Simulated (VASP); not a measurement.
VASP runs on TiAl (L1_0) share one base input (PBE GGA, plane waves, VASP's PBE PAW potentials (set 64)) and change the settings named in each case.

File POSCAR:
```
TiAl
1
    2.8293100000     0.0000000000     0.0000000000
    0.0000000000     2.7842810000     0.0000000000
    0.0000000000     0.0000000000     3.9676390000
Ti Al
1 1
Direct
  0.0000000000   0.0000000000   0.0000000000
  0.5242410000   0.5000000000   0.5000000000
```

### KPOINTS
```
Automatic mesh
0
G
12 12 8
```

**INCAR**
```
LREAL = .FALSE.
SYSTEM = TiAl
LASPH = .TRUE.
GGA = PE   ! PBE
LMAXMIX = 4
ISMEAR = 1
ISIF = 2
LCHARG = .FALSE.
EDIFF = 1E-6   ! SCF stop (eV)
PREC = Accurate
ALGO = Normal   ! blocked Davidson
ENCUT = 400   ! plane-wave cut-off (eV)
SIGMA = 0.1   ! width (eV)
NELM = 100   ! most electronic steps
LWAVE = .FALSE.
```

POTCAR, in this order: Ti_sv Al (PBE.64 set). Program: vasp_std.

| change | E(σ→0) (eV/atom) | pressure (GPa) | largest force (eV/Å) | −TS (eV) |
|---|---|---|---|---|
| base run | -6.1782 | 4.36 | 0.349 | 0.0007 |
| LDAU = .TRUE., LDAUJ = 0 0, LDAUL = 2 -1, LDAUTYPE = 2, LDAUU = 1.0 0 | -5.7903 | 5.69 | 0.356 | 0.0004 |
| LDAU = .TRUE., LDAUJ = 0 0, LDAUL = 2 -1, LDAUTYPE = 2, LDAUU = 2.0 0 | -5.4095 | ? | ? | ? |
| LDAU = .TRUE., LDAUJ = 0 0, LDAUL = 2 -1, LDAUTYPE = 2, LDAUU = 3.0 0 | -5.0362 | 8.49 | 0.372 | 0.0002 |
| LDAU = .TRUE., LDAUJ = 0 0, LDAUL = 2 -1, LDAUTYPE = 2, LDAUU = 4.0 0 | -4.6706 | 10.01 | 0.381 | -0.0001 |
| LDAU = .TRUE., LDAUJ = 0 0, LDAUL = 2 -1, LDAUTYPE = 2, LDAUU = 5.0 0 | -4.3134 | 11.55 | 0.390 | -0.0003 |
| LDAU = .TRUE., LDAUJ = 0 0, LDAUL = 2 -1, LDAUTYPE = 2, LDAUU = 6.0 0 | -3.9655 | 13.15 | 0.401 | -0.0006 |
| LDAU = .TRUE., LDAUJ = 0 0, LDAUL = 2 -1, LDAUTYPE = 2, LDAUU = 8.0 0 | -3.3023 | 16.90 | 0.425 | 0.0000 |
| LDAU = .TRUE., LDAUJ = 0 0, LDAUL = 2 -1, LDAUTYPE = 2, LDAUU = 5.0 0, LMAXMIX = 2 | -4.3134 | 11.50 | 0.390 | -0.0003 |

Problem. Complete the blanks.

Solution. 
- LDAU = .TRUE., LDAUJ = 0 0, LDAUL = 2 -1, LDAUTYPE = 2, LDAUU = 2.0 0, pressure (GPa): 7.06
- LDAU = .TRUE., LDAUJ = 0 0, LDAUL = 2 -1, LDAUTYPE = 2, LDAUU = 2.0 0, largest force (eV/Å): 0.364
- LDAU = .TRUE., LDAUJ = 0 0, LDAUL = 2 -1, LDAUTYPE = 2, LDAUU = 2.0 0, −TS (eV): 0.0003

Energies of different potentials or functionals have different zeros.

Left out are runs that ran out of time, are held back, or changed the cell or the kind of run, fixed moments of cells without a moment, rows past the twelfth, gaps on odd meshes, pressures of charged cells and columns that move by less than the noise.

The compound is TiAl in the L1_0 structure. The cell was not relaxed at this level, it is distorted from the ideal structure. The electron count is odd and the run is not spin-polarised, which forces a metal.
